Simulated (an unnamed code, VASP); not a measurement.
# HfO2 in two plane-wave programs, part 2 of 2

Aim: how closely do two programs agree when they are given the same cell, functional and k mesh? Of the first pair: The structure shown is the start of the unnamed-code relaxation below; VASP solves that cell, so the two are compared at the walk's first step.

VASP 6.6.1 and the unnamed code.

So far. Step 4 (Comparison): The forces differ by 48 meV/Å r.m.s., which is 9.2 % of the r.m.s. force of 0.522 eV/Å (both taken over all components). Step 5 (unnamed code: relaxation, PBE): This is the run of step 2 again, met here at its other cell.

## 6. VASP: single point, PBE, relaxed cell, pair 2

Level of this step: PBE; plane waves and PAW (Hf_pv, O) (VASP).

The same cell, functional, mesh and smearing now go to VASP, with its own data sets.

File INCAR:

```
SYSTEM = HfO2
PREC = Accurate
ENCUT = 600
EDIFF = 1E-06
NELM = 120
ISMEAR = -1
SIGMA = 0.05
LREAL = Auto
ALGO = Normal
GGA = PE
NBANDS = 144
LASPH = .TRUE.
LORBIT = 11
LWAVE = .FALSE.
LCHARG = .FALSE.
ISIF = 2
GGA_COMPAT = .FALSE.
EFERMI = MIDGAP
KPAR = 4
```

File POSCAR:

```
HfO2
1.0
    7.9073655143      0.5426437894     -0.0231210627
    0.5426437894      7.5340310169      0.0429108656
   -0.0231210627      0.0429108656      7.1661229423
Hf O
11 22
Direct
    0.9925377022      0.7990047387      0.0431671528
    0.3363831035      0.3806907710      0.0528439321
    0.7911786061      0.4620600487      0.0519740715
    0.0422494965      0.2059719309      0.3323407768
    0.3803460665      0.3878551237      0.5525167221
    0.3594001717      0.8260280259      0.5431113544
    0.4154715227      0.8183738582      0.0429204642
    0.6737475059      0.0411382889      0.7962704695
    0.6802998425      0.0346396676      0.2966521874
    0.0541221018      0.1761394167      0.7998625627
    0.9255192948      0.6413007848      0.5520702830
    0.5349744610      0.5443721082      0.0347525878
    0.1721041312      0.0539157811      0.5543474406
    0.4698974544      0.8858211648      0.7787557026
    0.9283863447      0.9494107728      0.7991932341
    0.1879160016      0.9752140240      0.9874597060
    0.9064270668      0.6066042361      0.2557772878
    0.5644534003      0.1763528063      0.5540820162
    0.0637978202      0.3098770918      0.0596885099
    0.4430416047      0.9117788753      0.3017576222
    0.9507787317      0.9689945444      0.2667150555
    0.5207953692      0.1618069547      0.0423786281
    0.7800986428      0.2748515606      0.2677230022
    0.9028490165      0.6084940954      0.8500022266
    0.9795871089      0.3615370542      0.5605093641
    0.2734039983      0.3273780572      0.7905848989
    0.2283941316      0.6490214564      0.0779440696
    0.7944232657      0.2642425626      0.8526698211
    0.2791727738      0.3168829350      0.3177412302
    0.5108749764      0.5838800717      0.5332799858
    0.1739763395      0.6631164665      0.5549622053
    0.7033104424      0.8678966877      0.0546575940
    0.7393575043      0.8637800381      0.5294588352
```

File KPOINTS:

```
Automatic mesh
0
Gamma
2 2 2
0 0 0
```

PAW data sets: Hf_pv and O (PBE family, release 64).

Started as:

```console
> mpirun -np 4 vasp_std
```

What it wrote:

```text
[... set-up lines as in an earlier step ...]
 entering main loop
       N       E                     dE             d eps       ncg     rms          rms(c)
DAV:   1     0.184705473097E+04    0.18471E+04   -0.14761E+05  2304   0.185E+03
DAV:   2    -0.245282851778E+03   -0.20923E+04   -0.20248E+04  2816   0.465E+02
DAV:   3    -0.389924633765E+03   -0.14464E+03   -0.14383E+03  2568   0.109E+02
DAV:   4    -0.393196295758E+03   -0.32717E+01   -0.32592E+01  2728   0.170E+01
[...]
DAV:  14    -0.331193749513E+03   -0.11296E-03   -0.17588E-04  2648   0.397E-02    0.402E-02
DAV:  15    -0.331193760751E+03   -0.11238E-04   -0.20704E-05  2968   0.156E-02    0.622E-02
DAV:  16    -0.331193760943E+03   -0.19238E-06   -0.94821E-06  2688   0.939E-03
   1 F= -.33119376E+03 E0= -.33119376E+03  d E =-.904380E-17
```

OUTCAR, selected parts (step 6):

```text
  Total       -7.3447146     -7.2381671     -7.0700693     -0.2147180      0.0456614     -0.0520975
  in kB      -27.7021884    -27.3003213    -26.6663040     -0.8098555      0.1722218     -0.1964970
  external PRESSURE =     -27.2229379 kB  Pullay stress =       0.0000000 kB

 POSITION                                       TOTAL-FORCE (eV/Angst)
 -----------------------------------------------------------------------------------
      8.28094      6.56017      0.32068        -0.017739      0.071440     -0.025912
      2.86526      3.05294      0.38724        -0.041018     -0.009651      0.003113
      6.50567      3.91273      0.37399         0.087931     -0.079628     -0.015664
      0.43817      1.58899      2.38946        -0.025567      0.025694      0.043019
      3.20523      3.15221      3.96725         0.029840      0.005097     -0.001314
      3.27759      6.44165      3.91914        -0.000116     -0.042232      0.004030
      3.72838      6.39295      0.33308        -0.022668      0.023349     -0.023672
      5.33148      0.70971      5.69236         0.024145     -0.033051     -0.013001
      5.39132      0.64287      2.11160         0.025682     -0.048376      0.018357
      0.50505      1.39073      5.73822        -0.013444     -0.036813     -0.000557
      7.65365      5.35750      3.96232         0.034867     -0.037065     -0.002929
      4.52484      4.39311      0.26003         0.003834     -0.031650      0.017847
      1.37733      0.52338      3.97086        -0.017841      0.011692     -0.007809
      4.17833      6.96221      5.60781         0.009417      0.017429      0.044571
[...]
-----------------------------------------------------------------------------------
    total drift:                               -0.003936     -0.008367     -0.004994

  FREE ENERGIE OF THE ION-ELECTRON SYSTEM (eV)
  ---------------------------------------------------
  free  energy   TOTEN  =      -331.1937609435 eV

  energy  without entropy=     -331.1937609435  energy(sigma->0) =     -331.19376094

[... 1 part as in an earlier step ...]

[... 2 further parts left out ...]
[key lines of the parts left out:]
E-fermi :   4.1976
```

The run ends at a pressure of -2.72 GPa, with forces up to 0.17 eV/Å.

## 7. Comparison

What differs besides the data sets and the points named for the pairs above, as far as they apply: the data sets hold 418 valence electrons in the unnamed code (on its PAW soft_1 files) and 242 in VASP; the cutoff is 420 eV in the unnamed code and 600 eV in VASP (PREC = Accurate, projectors in real space); the unnamed code's pressure holds a Pulay correction, VASP's none. Total energies have different zeros and are not compared.

Compared:

```tsv
quantity	unnamed code	VASP	difference
pressure (GPa)	0.03	-2.72	+2.76
gap on the k mesh (eV)	3.916	3.874	+0.042
```

Forces on 7 of the 33 atoms, those with the largest forces and the largest differences (eV/Å; atoms numbered as in POSCAR):

```tsv
atom	unnamed code x, y, z	VASP x, y, z
Hf3	0.008, -0.005, -0.006	0.088, -0.080, -0.016
O15	-0.005, -0.002, 0.005	-0.046, 0.079, 0.115
O21	-0.006, -0.007, 0.003	-0.051, 0.048, -0.069
O23	-0.002, 0.010, -0.017	0.069, -0.040, -0.087
O28	-0.005, 0.011, 0.016	0.046, -0.034, 0.068
O30	-0.018, -0.032, 0.004	-0.171, 0.004, 0.017
O32	0.016, -0.011, -0.006	0.034, 0.083, 0.005
```

The forces differ by 39 meV/Å r.m.s., where the r.m.s. force is 0.013 eV/Å in the unnamed code and 0.042 eV/Å in VASP: the atoms lie near their places of rest in the unnamed code, so a percentage would say little (all taken over all components). A gap on the mesh is an upper bound, since the band edges may lie between its points; neither run holds spin-orbit coupling, which can move the band edges of a compound of Hf.

## 8. Results

```yaml
r_m_s_force_difference_single_point_pbe_start_cell_pair_1: 9.2 % of the r.m.s. force
r_m_s_force_difference_single_point_pbe_relaxed_cell_pair_2: 39 meV/Å
difference_in_pressure_single_point_pbe_relaxed_cell_pair_2: 2.8 GPa
difference_in_gap_on_the_k_mesh_single_point_pbe_relaxed_cell_pair_2: 0.042 eV
```

What this shows: The r.m.s. force difference is 39 meV/Å (single point, PBE, relaxed cell, pair 2), beyond the 12 meV/Å picked in this series as the mark of a large difference. The data sets hold unlike numbers of valence electrons (418 in the unnamed code and 242 in VASP), so part of the differences may come from the potentials. What causes the difference of the single point, PBE, start cell, pair 1 pair stays open here. By the marks of this series, far apart in the single point, PBE, relaxed cell, pair 2 pair: the r.m.s. force difference, 39 meV/Å and the difference in pressure, 2.8 GPa. What causes the difference of the single point, PBE, relaxed cell, pair 2 pair stays open here. Such differences can come from data sets, numerical settings and the points named under the comparisons, not from the functional's error against experiment.

[Lines on the potential files, build, host, timing and source positions are cut from VASP's logs without a mark.]

[Logs are printed without paths, hosts, clocks, repeated set-up lines and the standing remarks that a program may print on its own settings, such as how far it seeks lower states.]

[Hosts, paths, dates, database ids (printed as entryN), source tags and the programs' standing remarks are cut or masked in the printed files.]

[VASP runs that did not converge can be left out without a line of their own.]
